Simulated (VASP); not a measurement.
Method: PBE GGA, VASP's PBE PAW potentials (set 64) (plane waves; VASP 6.6.1).

A VASP calculation is set up with these files.

File KPOINTS:
```
kpoints
0
Gamma
  8 8 8
```

**POSCAR**
```
LiI
1.0
  0.0000000000   3.0100000000   3.0100000000
  3.0100000000   0.0000000000   3.0100000000
  3.0100000000   3.0100000000   0.0000000000
Li I
1 1
Cartesian
  0.0000000000   0.0000000000   0.0000000000
  3.0100000000   3.0100000000   3.0100000000
```

### INCAR
```
ALGO=Normal
EDIFF=1E-7
ENCUT=520
GGA=PE
ISIF=2
ISMEAR=0
LASPH=.TRUE.
LCHARG=.FALSE.
LMAXMIX=4
LREAL=.FALSE.
LWAVE=.FALSE.
NELM=100
PREC=Accurate
SIGMA=0.05
SYSTEM=LiI
```

POTCAR, in this order: Li_sv I (PBE.64 set). Program: vasp_std.

Task: Estimate the energy per atom (σ→0).

Result: 
```yaml
energy per atom (σ→0): -2.915 eV/atom
```

OSZICAR:
```
...
DAV:   9    -0.583078828570E+01   -0.49760E-05   -0.10207E-04   726   0.940E-02    0.558E-02
DAV:  10    -0.583078557688E+01    0.27088E-05   -0.24608E-05   613   0.378E-02    0.339E-02
DAV:  11    -0.583079758344E+01   -0.12007E-04   -0.23140E-05   571   0.387E-02    0.120E-02
DAV:  12    -0.583080139939E+01   -0.38160E-05   -0.48112E-07   776   0.704E-03    0.932E-04
DAV:  13    -0.583080111443E+01    0.28496E-06   -0.17579E-07   600   0.353E-03    0.158E-03
DAV:  14    -0.583080080301E+01    0.31142E-06   -0.78727E-09   322   0.984E-04    0.522E-04
DAV:  15    -0.583080086200E+01   -0.58994E-07   -0.19586E-09   306   0.477E-04
   1 F= -.58308009E+01 E0= -.58308009E+01  d E =-.518099E-22
```

The compound is LiI in the rock salt structure. The cell was not relaxed at this level.
